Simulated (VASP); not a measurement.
Level of theory: PBE GGA, VASP's PBE PAW potentials (set 64) (plane waves; VASP).

The input files of a VASP run:

File KPOINTS:
```
kpoints
0
G
  7 7 7
```

### POSCAR
```
LaAlO3
1
    3.8100000000     0.0000000000     0.0000000000
    0.0000000000     3.8100000000     0.0000000000
    0.0000000000     0.0000000000     3.8100000000
La Al O
1 1 3
Direct
  0.0000000000   0.0000000000   0.0000000000
  0.5000000000   0.5000000000   0.5000000000
  0.5000000000   0.0000000000   0.5000000000
  0.0000000000   0.5000000000   0.5000000000
  0.5000000000   0.5000000000   0.0000000000
```

INCAR:
```
SYSTEM = LaAlO3
PREC = Accurate
ENCUT = 520
EDIFF = 1E-7
NELM = 100
ALGO = Normal
LREAL = .FALSE.
LASPH = .TRUE.
ISMEAR = -5
GGA = PE
LMAXMIX = 6
LWAVE = .FALSE.
LCHARG = .TRUE.
LORBIT = 11
NEDOS = 601
ISIF = 2
LEFG = .TRUE.
```

POTCAR, in this order: La Al O (PBE.64 set). Program: vasp_std.

Problem. What will the output report for the number of irreducible k-points (NKPTS), number of bands (NBANDS), largest plane-wave count, number of space-group operations, FFT grid (NGX, NGY, NGZ)?

Solution. 
```json
{
  "number of irreducible k-points (NKPTS)": "20",
  "number of bands (NBANDS)": "20",
  "largest_plane_wave_count": "1503",
  "number_of_space_group_operations": "48",
  "FFT grid (NGX, NGY, NGZ)": "28 × 28 × 28"
}
```

The compound is LaAlO3 in the cubic perovskite structure, the ideal cubic form; the compound distorts at low or room temperature. The cell was not relaxed at this level.
